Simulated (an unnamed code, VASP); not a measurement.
# GePt in two plane-wave programs, part 2 of 2

Aim: how closely do two programs agree when they are given the same cell, functional and k mesh? The cell is generated by rule, not measured, and may not be a known phase. The cell is taken from a series of runs on this material, whose earlier steps may have relaxed, scaled, displaced or heated it; both programs get it as it stands.

VASP 6.6.1 and the unnamed code.

So far. Step 2 (VASP: single point, PBE, pair 1): The run ends at a pressure of -2.12 GPa, with forces up to 0.32 eV/Å. Step 3 (unnamed code: single point, PBE, pair 1): The run ends at a pressure of -2.13 GPa, with forces up to 0.31 eV/Å.

### 5. VASP: single point, PBE, pair 2

Level of this step: PBE; plane waves and PAW (Pt, Ge_d); invented cell (VASP).

A single point takes one fixed geometry, so differences don't come from the geometry; what else differs is listed under the comparison.

File INCAR:

```
SYSTEM = GePt
PREC = Accurate
ENCUT = 500
EDIFF = 1E-06
NELM = 120
ISMEAR = 1
SIGMA = 0.2
LREAL = .FALSE.
ALGO = Normal
GGA = PE
NBANDS = 59
LASPH = .TRUE.
LORBIT = 11
LWAVE = .FALSE.
LCHARG = .FALSE.
ISIF = 2
GGA_COMPAT = .FALSE.
KPAR = 2
```

File POSCAR:

```
GePt
1.0
   -3.9283139825     -0.0000028143      0.0000000000
    0.0000000000      0.0000000000     -6.6808018020
    0.0000048745     -6.8040394059      0.0000000000
Pt Ge
4 4
Direct
    0.5000000000      0.9673413142      0.1917661007
    0.0000000000      0.0250695155      0.6415672326
    0.0000000000      0.5250695155      0.3584327674
    0.5000000000      0.4673413142      0.8082338993
    0.5000000000      0.5903109570      0.1386652858
    0.0000000000      0.6672782134      0.6946680475
    0.0000000000      0.1672782134      0.3053319525
    0.5000000000      0.0903109570      0.8613347142
```

File KPOINTS:

```
Automatic mesh
0
Gamma
10 6 6
0 0 0
```

Potentials, in the order of the species: Pt and Ge_d (PBE family, release 64).

Command:

```
> mpirun -np 2 vasp_std
```

Numbers of over 12 decimals in the logs are rounded to 6 here.

Log:

```text
[... set-up lines as in an earlier step ...]
 entering main loop
       N       E                     dE             d eps       ncg     rms          rms(c)
DAV:   1     0.120618984418E+04    0.12062E+04   -0.41231E+04 15263   0.364E+03
DAV:   2     0.183083104488E+03   -0.10231E+04   -0.97735E+03 11376   0.107E+03
DAV:   3    -0.269831362959E+02   -0.21007E+03   -0.19497E+03 12339   0.230E+02
DAV:   4    -0.447773454431E+02   -0.17794E+02   -0.17288E+02 13201   0.782E+01
[...]
DAV:  12    -0.439264663741E+02   -0.18615E-05   -0.14446E-04 12674   0.124E-01    0.158E-02
DAV:  13    -0.439264772118E+02   -0.10838E-04   -0.23230E-05 12030   0.585E-02    0.645E-03
DAV:  14    -0.439264775390E+02   -0.32722E-06   -0.25070E-06  9507   0.351E-02
   1 F= -.43926478E+02 E0= -.43928163E+02  d E =0.505713E-02
```

Parts of OUTCAR (step 5):

```text
  Total       -6.6303146     -3.2977285     -4.1406992     -0.0000024      0.0000000      0.0000000
  in kB      -59.4898833    -29.5885631    -37.1520402     -0.0000214      0.0000000      0.0000000
  external PRESSURE =     -42.0768289 kB  Pullay stress =       0.0000000 kB

 POSITION                                       TOTAL-FORCE (eV/Angst)
 -----------------------------------------------------------------------------------
     -1.96416     -1.30479     -6.46262         0.000000     -0.524160     -0.136112
      0.00000     -4.36525     -0.16748         0.000000     -0.563536     -0.020532
      0.00000     -2.43879     -3.50789        -0.000000      0.563536     -0.020532
     -1.96415     -5.49926     -3.12221        -0.000000      0.524160     -0.136112
     -1.96416     -0.94349     -3.94375         0.000000     -0.486627     -0.162197
      0.00000     -4.72655     -4.45795         0.000000     -0.059672      0.318841
      0.00000     -2.07749     -1.11755        -0.000000      0.059672      0.318841
     -1.96415     -5.86056     -0.60335        -0.000000      0.486627     -0.162197
 -----------------------------------------------------------------------------------
    total drift:                               -0.000000      0.000015      0.001461

  FREE ENERGIE OF THE ION-ELECTRON SYSTEM (eV)
  ---------------------------------------------------
  free  energy   TOTEN  =       -43.9264775390 eV

  energy  without entropy=      -43.9315346731  energy(sigma->0) =      -43.92816325

[... 2 parts as in an earlier step ...]

[... 1 further part left out ...]
[key lines of the parts left out:]
E-fermi :   5.4687
```

The run ends at a pressure of -4.21 GPa, with forces up to 0.56 eV/Å.

### 6. The unnamed code: single point, PBE, pair 2

The same cell, functional, mesh and smearing now go to the unnamed code, which takes its cutoff from its data sets.

The cell is taken from a series of runs on this material, whose earlier steps may have relaxed, scaled, displaced or heated it; both programs get it as it stands.

File input.yaml:

```yaml
crystal:
  lattice:
    - [-3.9283139825, -2.8143e-06, 0.0]
    - [0.0, 0.0, -6.680801802]
    - [4.8745e-06, -6.8040394059, 0.0]
  atoms:
    - { symbol: Pt, position: [0.5, 0.9673413142, 0.1917661007] }
    - { symbol: Pt, position: [0.0, 1.0250695155, 0.6415672326] }
    - { symbol: Pt, position: [0.0, 0.5250695155, 0.3584327674] }
    - { symbol: Pt, position: [0.5, 0.4673413142, 0.8082338993] }
    - { symbol: Ge, position: [0.5, 0.590310957, 0.1386652858] }
    - { symbol: Ge, position: [0.0, 0.6672782134, 0.6946680475] }
    - { symbol: Ge, position: [0.0, 0.1672782134, 0.3053319525] }
    - { symbol: Ge, position: [0.5, 0.090310957, 0.8613347142] }
kpoints:
  mp_grid: { grid: [10, 6, 6] }
hamiltonian:
  xc: pbe
scf:
  occupations: { method: methfessel_paxton, width: 0.2 }
output:
  forces: true
  stress: true
  eigenvalues: true
  write_density: true
  write_potential: true
  elf: true
  volumetric_format: npy
```

Command:

```
> dft run input.yaml --threads 4 --pin off --max-ram 7168MiB --backend cpu --events-out ev --progress --plain --runs-dir out
```

Log:

```text
[...]
Crystal: 8 atoms, lattice volume = 178.567 Å³
Basis set: ecut = 420 eV, 3505 PW (Γ), exchange–correlation on 54×90×96 points (8 copies of the dense FFT grid, shifted against one another)
Bands: 77, of which v1, the nominal top of the filled ones, is band 64 counted from 1 (63 counted from 0)
Symmetry: 4 space group operations
[...]
k-points: 96 of 360 (time reversal used)
[...]
k-point 0: bands = [... 60 lower, 8.9552, 9.3949, 9.9939, 10.5536, 11.7963, 12.9239, 14.5369, 14.7007, ... 9 higher]
  k-point 1: bands = [... 60 lower, 9.0088, 9.5397, 10.1917, 10.8708, 11.9873, 13.1663, 14.1042, 14.4344, ... 9 higher]
  k-point 2: bands = [... 60 lower, 9.2059, 9.8786, 10.3316, 11.8986, 12.4779, 12.8137, 13.8587, 13.8627, ... 9 higher]
  k-point 95: bands = [... 60 lower, 9.1996, 9.1996, 9.2660, 9.2660, 12.5758, 12.5758, 12.7272, 12.7272, ... 9 higher]
[key lines of the parts left out:]
SCF converged after 7 iterations
Free energy (F): -67273.475149 eV
Fermi energy:    11.391011 eV
P = ⅓ Tr σ = -4.2043 GPa (-42.043 kbar)
```

Wall time 50 s (4 threads of Arm Neoverse V1, shared host); peak memory 1.1 GiB.

The run ends at a pressure of -4.20 GPa, with forces up to 0.56 eV/Å.

### 7. Comparison

What differs besides the data sets and the points named for the pairs above, as far as they apply: the data sets hold 128 valence electrons in the unnamed code (on its default PAW (the set named soft_2) files) and 96 in VASP. Total energies have different zeros and are not compared.

Compared:

```tsv
quantity	unnamed code	VASP	difference
pressure (GPa)	-4.20	-4.21	0.00
```

Forces (eV/Å; atoms numbered as in POSCAR):

```tsv
atom	unnamed code x, y, z	VASP x, y, z
Pt1	0.000, -0.520, -0.137	0.000, -0.524, -0.136
Pt2	0.000, -0.556, -0.020	0.000, -0.564, -0.021
Pt3	0.000, 0.556, -0.020	0.000, 0.564, -0.021
Pt4	0.000, 0.520, -0.137	0.000, 0.524, -0.136
Ge5	0.000, -0.486, -0.163	0.000, -0.487, -0.162
Ge6	0.000, -0.053, 0.321	0.000, -0.060, 0.319
Ge7	0.000, 0.053, 0.321	0.000, 0.060, 0.319
Ge8	0.000, 0.486, -0.163	0.000, 0.487, -0.162
```

The forces differ by 3.3 meV/Å r.m.s., which is 1.2 % of the r.m.s. force of 0.286 eV/Å (both taken over all components).

### 8. The unnamed code: single point, PBE, pair 3

A single point takes one fixed geometry, so differences don't come from the geometry; what else differs is listed under the comparison.

The cell is taken from a series of runs on this material, whose earlier steps may have relaxed, scaled, displaced or heated it; both programs get it as it stands.

File input.yaml:

```yaml
crystal:
  lattice:
    - [-3.9283139825, -2.8143e-06, 0.0]
    - [0.0, 0.0, -6.680801802]
    - [4.8745e-06, -6.8040394059, 0.0]
  atoms:
    - { symbol: Pt, position: [0.508751602, 0.9962054148, 0.1666666667] }
    - { symbol: Pt, position: [-0.008751602, 0.9962054148, 0.6666666667] }
    - { symbol: Pt, position: [-0.008751602, 0.4962054148, 0.3333333333] }
    - { symbol: Pt, position: [0.508751602, 0.4962054148, 0.8333333333] }
    - { symbol: Ge, position: [0.4898175145, 0.6287945852, 0.1666666667] }
    - { symbol: Ge, position: [0.0101824855, 0.6287945852, 0.6666666667] }
    - { symbol: Ge, position: [0.0101824855, 0.1287945852, 0.3333333333] }
    - { symbol: Ge, position: [0.4898175145, 0.1287945852, 0.8333333333] }
kpoints:
  mp_grid: { grid: [10, 6, 6] }
hamiltonian:
  xc: pbe
scf:
  occupations: { method: methfessel_paxton, width: 0.2 }
output:
  forces: true
  stress: true
  eigenvalues: true
```

Log:

```text
[...]
Crystal: 8 atoms, lattice volume = 178.567 Å³
Basis set: ecut = 420 eV, 3505 PW (Γ), exchange–correlation on 54×90×96 points (8 copies of the dense FFT grid, shifted against one another)
Bands: 77, of which v1, the nominal top of the filled ones, is band 64 counted from 1 (63 counted from 0)
Symmetry: 4 space group operations
[...]
k-points: 96 of 360 (time reversal used)
[...]
k-point 0: bands = [... 60 lower, 8.8972, 9.6170, 9.7119, 10.4518, 11.8052, 13.0366, 14.5693, 14.6502, ... 9 higher]
  k-point 1: bands = [... 60 lower, 8.9500, 9.5889, 10.2110, 10.7544, 11.9910, 13.3253, 14.0073, 14.4092, ... 9 higher]
  k-point 2: bands = [... 60 lower, 9.1284, 9.8180, 10.4175, 12.0337, 12.4713, 12.7931, 13.8075, 14.0478, ... 9 higher]
  k-point 95: bands = [... 60 lower, 9.0314, 9.0314, 9.0314, 9.0314, 12.7716, 12.7716, 12.7716, 12.7716, ... 9 higher]
[key lines of the parts left out:]
SCF converged after 6 iterations
Free energy (F): -67273.570079 eV
Fermi energy:    11.387853 eV
P = ⅓ Tr σ = -0.0488 GPa (-0.488 kbar)
```

It took 33 s on 4 threads of Arm Neoverse V1, shared host; peak memory 1.1 GiB.

The run ends at a pressure of -0.05 GPa, with forces up to 0.022 eV/Å.

### 9. VASP: single point, PBE, pair 3

The same cell, functional, mesh and smearing now go to VASP, with its own data sets.

INCAR is that of step 5.

File POSCAR:

```
GePt
1.0
   -3.9283139825     -0.0000028143      0.0000000000
    0.0000000000      0.0000000000     -6.6808018020
    0.0000048745     -6.8040394059      0.0000000000
Pt Ge
4 4
Direct
    0.5087516020      0.9962054148      0.1666666667
    0.9912483980      0.9962054148      0.6666666667
    0.9912483980      0.4962054148      0.3333333333
    0.5087516020      0.4962054148      0.8333333333
    0.4898175145      0.6287945852      0.1666666667
    0.0101824855      0.6287945852      0.6666666667
    0.0101824855      0.1287945852      0.3333333333
    0.4898175145      0.1287945852      0.8333333333
```

KPOINTS is that of step 5.

Command:

```
> mpirun -np 2 vasp_std
```

Log:

```text
[... set-up lines as in an earlier step ...]
 entering main loop
       N       E                     dE             d eps       ncg     rms          rms(c)
DAV:   1     0.120077858785E+04    0.12008E+04   -0.41567E+04 15310   0.363E+03
DAV:   2     0.181575649758E+03   -0.10192E+04   -0.97286E+03 11400   0.107E+03
DAV:   3    -0.278295715154E+02   -0.20941E+03   -0.19382E+03 12464   0.230E+02
DAV:   4    -0.447457871770E+02   -0.16916E+02   -0.16551E+02 12911   0.772E+01
[...]
DAV:  11    -0.440183994232E+02   -0.22621E-04   -0.16678E-04 13661   0.747E-02    0.136E-02
DAV:  12    -0.440184082863E+02   -0.88631E-05   -0.20105E-05 13478   0.421E-02    0.700E-03
DAV:  13    -0.440184080362E+02    0.25013E-06   -0.12643E-06  7693   0.693E-03
   1 F= -.44018408E+02 E0= -.44018759E+02  d E =0.105351E-02
```

Hardware: 2 MPI ranks of Intel Xeon 6975P-C (Granite Rapids), shared host.

OUTCAR, selected parts (step 9):

```text
  Total        0.1837377     -0.3217324      0.0478728      0.0000004      0.0000000      0.0000000
  in kB        1.6485698     -2.8867144      0.4295342      0.0000032      0.0000000      0.0000000
  external PRESSURE =      -0.2695368 kB  Pullay stress =       0.0000000 kB

 POSITION                                       TOTAL-FORCE (eV/Angst)
 -----------------------------------------------------------------------------------
     -1.99854     -1.13401     -6.65545        -0.012434     -0.005864      0.018558
     -3.89393     -4.53603     -6.65545         0.012434     -0.005864      0.018558
     -3.89393     -2.26802     -3.31505         0.012434      0.005864      0.018558
     -1.99853     -5.67003     -3.31505        -0.012434      0.005864      0.018558
     -1.92416     -1.13401     -4.20085         0.005576      0.000389     -0.018558
     -0.04000     -4.53603     -4.20085        -0.005576      0.000389     -0.018558
     -0.04000     -2.26801     -0.86045        -0.005576     -0.000389     -0.018558
     -1.92415     -5.67003     -0.86045         0.005576     -0.000389     -0.018558
 -----------------------------------------------------------------------------------
    total drift:                                0.000000      0.000026      0.005583

  FREE ENERGIE OF THE ION-ELECTRON SYSTEM (eV)
  ---------------------------------------------------
  free  energy   TOTEN  =       -44.0184080362 eV

  energy  without entropy=      -44.0194615489  energy(sigma->0) =      -44.01875921

[... 2 parts as in an earlier step ...]

[... 1 further part left out ...]
[key lines of the parts left out:]
E-fermi :   5.4700
```

The run ends at a pressure of -0.03 GPa, with forces up to 0.023 eV/Å.

### 10. Comparison

What differs besides the data sets and the points named for the pairs above, as far as they apply: the data sets hold 128 valence electrons in the unnamed code (on its default PAW (the set named soft_2) files) and 96 in VASP. Total energies have different zeros and are not compared.

Both answers:

```tsv
quantity	unnamed code	VASP	difference
pressure (GPa)	-0.05	-0.03	-0.02
```

### 11. Results

| Property | Result |
| --- | --- |
| r.m.s. force difference (single point, PBE, pair 1) | 2.5 meV/Å |
| r.m.s. force difference (single point, PBE, pair 2) | 1.2 % of the r.m.s. force |
| difference in pressure (single point, PBE, pair 3) | -0.022 GPa |

The r.m.s. force difference is 1.2 % of the r.m.s. force (single point, PBE, pair 2), within the 3 % picked in this series as the mark of a large difference. The data sets hold unlike numbers of valence electrons (128 in the unnamed code and 96 in VASP), so part of the differences may come from the potentials. 1 further pair of this series is not shown here. Such differences can come from data sets, numerical settings and the points named under the comparisons, not from the functional's error against experiment.

[Lines on the potential files, build, host, timing and source positions are cut from VASP's logs without a mark.]

[Logs are printed without paths, hosts, clocks, repeated set-up lines and the standing remarks that a program may print on its own settings, such as how far it seeks lower states.]

[Hosts, paths, dates, database ids (printed as entryN), source tags and the programs' standing remarks are cut or masked in the printed files.]

[VASP runs that did not converge can be left out without a line of their own.]
